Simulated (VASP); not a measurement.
# RbGe (P6_3/mmc) in VASP: notebook

RbGe is run at these levels: PBE; tasks: single point, relaxation of cell and atoms.

All numbers are computed with VASP 6.6.1; they aren't measurements. Logs are shortened: lines on timing, memory, paths and dates and some standing lists are left out, and cuts for length are marked.

### 1 The cell of the first run

The structure is hexagonal, space group P6_3/mmc (No. 194). Conventional cell: a = 5.398 Å, b = 5.398 Å, c = 6.929 Å, α = 90.00°, β = 90.00°, γ = 120.00°. Within 4.6 Å of Rb (site symmetry -3m) lie 2 Rb at 3.46 Å and 6 Ge at 3.57 Å. Within 4.7 Å of Ge (site symmetry -6m2) lie 6 Rb at 3.57 Å and 6 Ge at 4.66 Å.

### 2 Single point, PBE

Input file INCAR:

```
ALGO = Normal
EDIFF = 1E-6
ENCUT = 500
GGA = PE
GGA_COMPAT = F
ISIF = 2
ISMEAR = 0
LASPH = T
LCHARG = F
LREAL = F
LWAVE = F
NBANDS = 31
NELM = 120
PREC = Accurate
SIGMA = 0.1
```

Input file KPOINTS:

```
k-points
0
Gamma
  6 6 4
```

Input file POSCAR:

```
RbGe
1.0
    5.3981080093      0.0000000000      0.0000000000
   -2.6990540046      4.6748986684      0.0000000000
    0.0000000000      0.0000000000      6.9293375161
Rb Ge
2 2
Direct
    0.0000000000      0.0000000000      0.0000000000
    0.0000000000      0.0000000000      0.5000000000
    0.3333333333      0.6666666667      0.2500000000
    0.6666666667      0.3333333333      0.7500000000
```

Potentials or basis: VASP PAW PBE potentials, release 64 (Rb_sv, Ge_d).

The run is started by

```bash
$ cat potpaw_PBE.64/Rb_sv/POTCAR potpaw_PBE.64/Ge_d/POTCAR > POTCAR
$ mpirun -np 1 vasp_std > vasp.out
```

OUTCAR:

```text
EDIFF = 1E-6
   ENCUT = 500
   GGA = PE
   ISIF = 2
   ISMEAR = 0
   LASPH = T
   LREAL = F
   NELM = 120
   PREC = Accurate

 ion  position               nearest neighbor table
   1  0.000  0.000  0.000-   2 3.46   2 3.46   4 3.57   3 3.57   3 3.57   4 3.57   4 3.57   3 3.57

   2  0.000  0.000  0.500-   1 3.46   1 3.46   4 3.57   3 3.57   3 3.57   4 3.57   4 3.57   3 3.57

   3  0.333  0.667  0.250-   1 3.57   2 3.57   1 3.57   2 3.57   1 3.57   2 3.57
   4  0.667  0.333  0.750-   1 3.57   2 3.57   1 3.57   2 3.57   1 3.57   2 3.57

  LATTYP: Found a hexagonal cell.
 ALAT       =     5.3981080093
 C/A-ratio  =     1.2836604055

  Lattice vectors:

 A1 = (   5.3981080093,   0.0000000000,   0.0000000000)
 A2 = (  -2.6990540046,   4.6748986684,   0.0000000000)
 A3 = (   0.0000000000,   0.0000000000,   6.9293375161)

Analysis of symmetry for initial positions (statically):
=====================================================================
 Subroutine PRICEL returns:
 Original cell was already a primitive cell.

 Routine SETGRP: Setting up the symmetry group for a
 hexagonal supercell.

 Subroutine GETGRP returns: Found 24 space group operations
 (whereof 12 operations were pure point group operations)
 out of a pool of 24 trial point group operations.

The static configuration has the point symmetry D_3d.
 The point group associated with its full space group is D_6h.

Analysis of symmetry for dynamics (positions and initial velocities):
=====================================================================
 Subroutine PRICEL returns:
 Original cell was already a primitive cell.

 Routine SETGRP: Setting up the symmetry group for a
 hexagonal supercell.

 Subroutine GETGRP returns: Found 24 space group operations
 (whereof 12 operations were pure point group operations)
 out of a pool of 24 trial point group operations.

The dynamic configuration has the point symmetry D_3d.
 The point group associated with its full space group is D_6h.

 Subroutine INISYM returns: Found 24 space group operations
 (whereof 12 operations are pure point group operations),
 and found     1 'primitive' translations

----------------------------------------------------------------------------------------

                                     Primitive cell

  volume of cell :     174.8660

  direct lattice vectors                    reciprocal lattice vectors
     5.398108009  0.000000000  0.000000000     0.185250091  0.106954190  0.000000000
    -2.699054005  4.674898668  0.000000000     0.000000000  0.213908380  0.000000000
     0.000000000  0.000000000  6.929337516     0.000000000  0.000000000  0.144313940

  length of vectors
     5.398108009  5.398108009  6.929337516     0.213908380  0.213908380  0.144313940

  position of ions in fractional coordinates (direct lattice)
     0.000000000  0.000000000  0.000000000
     0.000000000  0.000000000  0.500000000
     0.333333333  0.666666667  0.250000000
     0.666666667  0.333333333  0.750000000

  ion indices of the primitive-cell ions
   primitive index   ion index
                 1           1
                 2           2
                 3           3
                 4           4

----------------------------------------------------------------------------------------

 KPOINTS: k-points

Automatic generation of k-mesh.
 Grid dimensions read from file:
 generate k-points for:    6    6    4

 Generating k-lattice:

  Cartesian coordinates                     Fractional coordinates (reciprocal lattice)
     0.030875015  0.017825698  0.000000000     0.166666667  0.000000000  0.000000000
     0.000000000  0.035651397  0.000000000     0.000000000  0.166666667  0.000000000
     0.000000000  0.000000000  0.036078485     0.000000000  0.000000000  0.250000000

  Length of vectors
     0.035651397  0.035651397  0.036078485

  Shift w.r.t. Gamma in fractional coordinates (k-lattice)
     0.000000000  0.000000000  0.000000000

 Subroutine IBZKPT returns following result:
 ===========================================

 Found     21 irreducible k-points:

 Following reciprocal coordinates:
            Coordinates               Weight
  0.000000  0.000000  0.000000      1.000000
  0.166667  0.000000  0.000000      6.000000
  0.333333  0.000000  0.000000      6.000000
  0.500000  0.000000  0.000000      3.000000
  0.166667  0.166667  0.000000      6.000000
  0.333333  0.166667  0.000000     12.000000
[... 13 lines left out ...]
  0.333333  0.166667  0.500000     12.000000
  0.333333  0.333333  0.500000      2.000000
   k-points           NKPTS =     21   k-points in BZ     NKDIM =     21   number of bands    NBANDS=     31
   number of dos      NEDOS =    301   number of ions     NIONS =      4
   total plane-waves  NPLWV =  86400
   dimension x,y,z NGX =    40 NGY =   40 NGZ =   54
   dimension x,y,z NGXF=    80 NGYF=   80 NGZF=  108
   ions per type =               2   2
   NGX,Y,Z   is equivalent  to a cutoff of  12.32, 12.32, 12.96 a.u.
   NGXF,Y,Z  is equivalent  to a cutoff of  24.64, 24.64, 25.91 a.u.
 SYSTEM =  unknown system
   PREC   = accura    normal or accurate (medium, high low for compatibility)
   ISTART =      0    job   : 0-new  1-cont  2-samecut
   ICHARG =      2    charge: 1-file 2-atom 10-const
   ISPIN  =      1    spin polarized calculation?
   LNONCOLLINEAR =      F non collinear calculations
   LSORBIT =      F    spin-orbit coupling
   LASPH  =      T    aspherical Exc in radial PAW
   ENCUT  =  500.0 eV  36.75 Ry    6.06 a.u.   9.84  9.84 12.63*2*pi/ulx,y,z
   NELM   =    120;   NELMIN=  2; NELMDL= -5     # of ELM steps
   EDIFF  = 0.1E-05   stopping-criterion for ELM
   LREAL  =      F    real-space projection
   EDIFFG = 0.1E-04   stopping-criterion for IOM
   NSW    =      0    number of steps for IOM
   IBRION =     -1    ionic relax: 0-MD 1-quasi-New 2-CG
   NFREE  =      0    steps in history (QN), initial steepest desc. (CG)
   ISIF   =      2    stress and relaxation
   ISYM   =      2    0-nonsym 1-usesym 2-fastsym
   POTIM  = 0.5000    time-step for ionic-motion
   TEBEG  =    0.0;   TEEND  =   0.0 temperature during run
   PSTRESS=    0.0 pullay stress
   NELECT =      46.0000    total number of electrons
   NUPDOWN=      -1.0000    fix difference up-down
   EMIN   =  10.00;   EMAX   =-10.00  energy-range for DOS
   EFERMI =   0.00;   METHOD = LEGACY
   ISMEAR =     0;   SIGMA  =   0.10  broadening in eV -4-tet -1-fermi 0-gaus
   EFERMI_NEDOS =   21; number of points for ismear=-14 and -15
   IALGO  =     38    algorithm
   IMIX   =      4    mixing-type and parameters
     AMIX     =   0.40;   BMIX     =  1.00
     AMIX_MAG =   1.60;   BMIX_MAG =  1.00
  volume/ion in A,a.u.               =      43.72       295.01
  Fermi-wavevector in a.u.,A,eV,Ry     =   1.048960  1.982247 14.970724  1.100317
  Thomas-Fermi vector in A             =   2.183903
   LORBIT       =      0    0 simple, 1 ext, 2 COOP (PROOUT), +10 PAW based schemes
   GGA     = PE    functional components
   LHFCALC =     F    Hartree Fock is set to
   AEXX    =    0.0000 exact exchange contribution
   IVDW    =     0    specifies the selected vdW correction
   LEPSILON=     F    determine dielectric tensor
   LRPA    =     F    only Hartree local field effects (RPA)
 non-spin polarized calculation
 Gauss-broadening in eV      SIGMA  =   0.10
  energy-cutoff  :      500.00
  volume of cell :      174.87
 maximum number of plane-waves:      4468
 NGX is ok and might be reduce to    40
   NGX = 19   NGY = 19   NGZ = 25

 number of electron      46.0000013 magnetization

 Free energy of the ion-electron system (eV)
  ---------------------------------------------------
  ext. energy  EPLUGINS =         0.00000000
  ---------------------------------------------------
  free energy    TOTEN  =        -7.31364872 eV

  energy without entropy =       -7.28380267  energy(sigma->0) =       -7.29872570

 E-fermi :   0.6450     XC(G=0):  -7.4632

 val. band max:        0.6175952164   @ k =   0.3333   0.1667   0.5000
 cond. band min:       0.6510902483   @ k =   0.1667   0.0000   0.2500
 fundamental gap:      0.0334950319
 Fermi energy:         0.6450113038

 k-point     1 :       0.0000    0.0000    0.0000
  band No.  band energies     occupation
      1     -26.7759      2.00000
      2     -26.6461      2.00000
      3     -23.9869      2.00000
      4     -23.9867      2.00000
      5     -23.9724      2.00000
      6     -23.9724      2.00000
[... 23 lines left out ...]
     30       4.4971      0.00000
     31       4.5556      0.00000

 k-point     2 :       0.1667    0.0000    0.0000
  band No.  band energies     occupation
      1     -26.7755      2.00000
      2     -26.6458      2.00000
      3     -23.9869      2.00000
      4     -23.9867      2.00000
      5     -23.9724      2.00000
      6     -23.9724      2.00000
[... 23 lines left out ...]
     30       4.8010      0.00000
     31       5.7106      0.00000

 k-point     3 :       0.3333    0.0000    0.0000
  band No.  band energies     occupation
      1     -26.7748      2.00000
      2     -26.6454      2.00000
      3     -23.9868      2.00000
      4     -23.9867      2.00000
      5     -23.9725      2.00000
      6     -23.9722      2.00000
[... 23 lines left out ...]
     30       5.6284      0.00000
     31       6.4173      0.00000

 k-point     4 :       0.5000    0.0000    0.0000
  band No.  band energies     occupation
      1     -26.7744      2.00000
      2     -26.6452      2.00000
      3     -23.9868      2.00000
      4     -23.9868      2.00000
      5     -23.9726      2.00000
      6     -23.9720      2.00000
[... 533 lines left out ...]
     30       5.3891      0.00000
     31       5.7015      0.00000

 k-point    20 :       0.3333    0.1667    0.5000
  band No.  band energies     occupation
      1     -26.7106      2.00000
      2     -26.7106      2.00000
      3     -23.9868      2.00000
      4     -23.9868      2.00000
      5     -23.9721      2.00000
      6     -23.9721      2.00000
[... 23 lines left out ...]
     30       5.8109      0.00000
     31       6.2136      0.00000

 k-point    21 :       0.3333    0.3333    0.5000
  band No.  band energies     occupation
      1     -26.7105      2.00000
      2     -26.7105      2.00000
      3     -23.9868      2.00000
      4     -23.9868      2.00000
      5     -23.9721      2.00000
      6     -23.9721      2.00000
[... 23 lines left out ...]
     30       5.9455      0.00000
     31       6.3667      0.00000

------------------------ aborting loop because EDIFF is reached ----------------------------------------

  FORCE on cell =-STRESS in cart. coord.  units (eV):
  Direction    XX          YY          ZZ          XY          YZ          ZX
  --------------------------------------------------------------------------------------
  -------------------------------------------------------------------------------------
  Total        0.0606799      0.0606799      0.0297170      0.0000000      0.0000000      0.0000000
  in kB        0.5559684      0.5559684      0.2722760      0.0000000      0.0000000      0.0000000
  external PRESSURE =       0.4614042 kB  Pullay stress =       0.0000000 kB

 VOLUME and BASIS-vectors are now :
 -----------------------------------------------------------------------------
  energy-cutoff  :      500.00
  volume of cell :      174.87
      direct lattice vectors                 reciprocal lattice vectors
     5.398108009  0.000000000  0.000000000     0.185250091  0.106954190  0.000000000
    -2.699054005  4.674898668  0.000000000     0.000000000  0.213908380  0.000000000
     0.000000000  0.000000000  6.929337516     0.000000000  0.000000000  0.144313940

 POSITION                                       TOTAL-FORCE (eV/Angst)
 -----------------------------------------------------------------------------------
      0.00000      0.00000      0.00000         0.000000     -0.000000     -0.000000
      0.00000      0.00000      3.46467         0.000000     -0.000000     -0.000000
     -0.00000      3.11660      1.73233        -0.000000      0.000000      0.000000
      2.69905      1.55830      5.19700        -0.000000      0.000000     -0.000000
 -----------------------------------------------------------------------------------
    total drift:                               -0.000000      0.000000     -0.000000

  FREE ENERGIE OF THE ION-ELECTRON SYSTEM (eV)
  ---------------------------------------------------
  free  energy   TOTEN  =        -7.3136487187 eV

  energy  without entropy=       -7.2838026733  energy(sigma->0) =       -7.29872570
```

Run time: 46 s. Hardware: 1 thread of AMD EPYC 9R45 (Zen 5), shared host; peak memory 0.29 GiB.

What came out:

```yaml
Free_energy: -7.3136 eV
Pressure: 0.0 GPa
Band_gap_on_the_k_mesh: zero (bands 23 and 24 overlap by 0.46 eV)
```

Levels at points of the mesh, in eV from the Fermi level:
```csv
k point,band 19,band 20,band 21,band 22,band 23,band 24,band 25,band 26,band 27,band 28
"(0.00, 0.00, 0.00)",-7.80,-7.09,-1.17,-0.34,-0.34,0.91,0.91,1.39,2.64,3.75
"(0.50, 0.00, 0.00)",-7.40,-7.24,-1.19,0.02,0.02,0.10,0.12,0.14,2.64,4.74
"(0.00, 0.00, 0.50)",-7.45,-7.45,-0.26,-0.26,0.18,0.18,0.18,0.18,4.18,4.18
"(0.50, 0.00, 0.50)",-7.31,-7.31,-1.05,-1.05,0.14,0.14,0.72,0.72,4.14,4.14
```

### 3 Relaxation of cell and atoms, PBE

This run uses another cell than the first one, of 27.10 Å³/atom.

Input file INCAR:

```
PREC = Accurate
ENCUT = 500
EDIFF = 1E-7
ISMEAR = 0
SIGMA = 0.1
LREAL = F
LASPH = T
NELM = 120
ALGO = Normal
ISIF = 3
LWAVE = F
LCHARG = F
GGA = PE
IBRION = 2
NSW = 90
EDIFFG = -0.04
GGA_COMPAT = F
NELMIN = 4
```

Input file KPOINTS:

```
regular mesh
0
Gamma
  6 6 4
```

Input file POSCAR:

```
RbGe
1.0
    4.4414516581      0.0000000000      0.0000000000
   -2.2207258290      3.8464099655      0.0000000000
    0.0000000000      0.0000000000      6.3449314722
Rb Ge
2 2
Direct
    0.0000000000      0.0000000000      0.0000000000
    0.0000000000      0.0000000000      0.5000000000
    0.3333333333      0.6666666667      0.2500000000
    0.6666666667      0.3333333333      0.7500000000
```

Potentials or basis: VASP PAW PBE potentials, release 64 (Rb_sv, Ge_d).

The run is started by

```bash
$ cat potpaw_PBE.64/Rb_sv/POTCAR potpaw_PBE.64/Ge_d/POTCAR > POTCAR
$ mpirun -np 1 vasp_std > vasp.out
```

Run time: 3.7 min. Hardware: 1 thread of AMD EPYC 9R45 (Zen 5), shared host; peak memory 0.21 GiB.

Results (log left out):

| Property | Result |
| --- | --- |
| Free energy | -7.2720 eV |
| Relaxed volume | 43.80 Å³/atom |
| Relaxed cell | a = 5.432 Å, b = 5.432 Å, c = 6.857 Å, α = 90.00°, β = 90.00°, γ = 120.00° |
| Space group after relaxing (to 0.1 Å) | P6_3/mmc (No. 194) |
| Energy gained by relaxing | 484.0 meV/atom |
| Ionic steps | 10 |
| Pressure after relaxing | 0.0 GPa |
| Band gap on the k mesh | zero (bands 23 and 24 overlap by 0.44 eV) |

Stress tensor (GPa, compression positive):
```
-0.10  0.00  0.00
 0.00 -0.10  0.00
 0.00  0.00  0.06
```

Step by step:
| step | energy change (eV) | largest force (eV/Å) | pressure (GPa) | volume (Å³) |
| --- | --- | --- | --- | --- |
| 1 | 0.0000 | 0.0000 | 13.01 | 108.39 |
| 2 | -1.6789 | 0.0000 | 2.76 | 146.65 |
| 3 | -1.8845 | 0.0000 | 0.87 | 164.84 |
| 4 | -1.8285 | 0.0000 | -1.04 | 205.56 |
| 5 | -1.9230 | 0.0000 | -0.12 | 181.04 |
| 6 | -1.9235 | 0.0000 | -0.05 | 179.34 |
| 7 | -1.9232 | 0.0000 | 0.04 | 177.68 |
| 8 | -1.9258 | 0.0000 | 0.04 | 177.46 |
| 9 | -1.9323 | 0.0000 | 0.01 | 176.77 |
| 10 | -1.9360 | 0.0000 | -0.04 | 175.20 |

Final structure:
```cif
data_structure
_symmetry_space_group_name_H-M 'P 1'
_symmetry_Int_Tables_number 1
_cell_length_a 5.4315
_cell_length_b 5.4315
_cell_length_c 6.8574
_cell_angle_alpha 90.000
_cell_angle_beta 90.000
_cell_angle_gamma 120.000
_cell_volume 175.20
loop_
_atom_site_label
_atom_site_type_symbol
_atom_site_fract_x
_atom_site_fract_y
_atom_site_fract_z
_atom_site_occupancy
Rb1 Rb 0.00000 0.00000 0.00000 1
Rb2 Rb 0.00000 0.00000 0.50000 1
Ge1 Ge 0.33333 0.66667 0.25000 1
Ge2 Ge 0.66667 0.33333 0.75000 1
```

Levels at points of the mesh, in eV from the Fermi level:
```tsv
k point	band 19	band 20	band 21	band 22	band 23	band 24	band 25	band 26	band 27
(0.00, 0.00, 0.00)	-7.80	-7.08	-1.13	-0.36	-0.36	0.92	0.92	1.41	2.62
(0.50, 0.00, 0.00)	-7.39	-7.24	-1.17	0.03	0.05	0.07	0.13	0.17	2.63
(0.00, 0.00, 0.50)	-7.44	-7.44	-0.24	-0.24	0.17	0.17	0.17	0.17	4.23
(0.50, 0.00, 0.50)	-7.30	-7.30	-1.04	-1.04	0.14	0.14	0.76	0.76	4.15
```

Caveat: the volume moved by over 15 % at a fixed basis, so the end points are rough.
